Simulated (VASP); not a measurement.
Crystal: SnF.

```xyz
2
Lattice="1.6540 0.9549 4.3243 -1.6540 0.9549 4.3243 0.0000 -1.9098 4.3243" Properties=species:S:1:pos:R:3 pbc="T T T"
Sn    0.0000    0.0000   12.4140
F     0.0000    0.0000   10.3046
```

The cell was built by a generator and needn't be a form met in nature.

```yaml
Program: VASP 6.6.1
Task: single point
Functional: PBE
Potentials_or_basis: VASP PAW PBE potentials, release 64 (Sn_d, F)
Cutoff: 520 eV
k_mesh: 9 × 9 × 9
Occupations: fermi-dirac, width 0.05 eV
Spin: no spin polarisation
```

On this cell: pressure -0.3 GPa; largest force 0.055 eV/Å; band gap on the k mesh none (metal or under the smearing width).

The same run follows on a disturbed copy (atoms moved at random, drawn with an rms of 0.05 Å):

```xyz
2
Lattice="1.6540 0.9549 4.3243 -1.6540 0.9549 4.3243 0.0000 -1.9098 4.3243" Properties=species:S:1:pos:R:3 pbc="T T T"
Sn    0.0156    0.0464   12.3840
F    -0.0348   -0.0002   10.2573
```

**Question.** What does the disturbed cell give?

**Answer.** The energy (extrapolated to zero smearing) moves by +0.3 meV/atom; pressure -0.8 GPa; largest force 0.048 eV/Å; band gap on the k mesh none (metal or under the smearing width).

Forces on the atoms (eV/Å):
```
Sn  -0.016 -0.014 -0.043
F    0.016  0.014  0.043
```

Stress tensor (GPa, compression positive):
```
-0.80  0.01 -0.16
 0.01 -0.81 -0.15
-0.16 -0.15 -0.66
```

Caveats: an odd number of electrons without spin polarisation forces a metal; a magnetic or distorted state may lie lower.

Cost: of two timed runs behind this (PBE single point; inputs of 2 atoms), the shorter took 76 s of wall time and the longer 3.5 min, on one MPI rank of Intel Xeon Platinum 8488C (Sapphire Rapids). Launch command: `mpirun -np 1 vasp_std > vasp.out`. The hosts were shared with other jobs, which can slow a run.
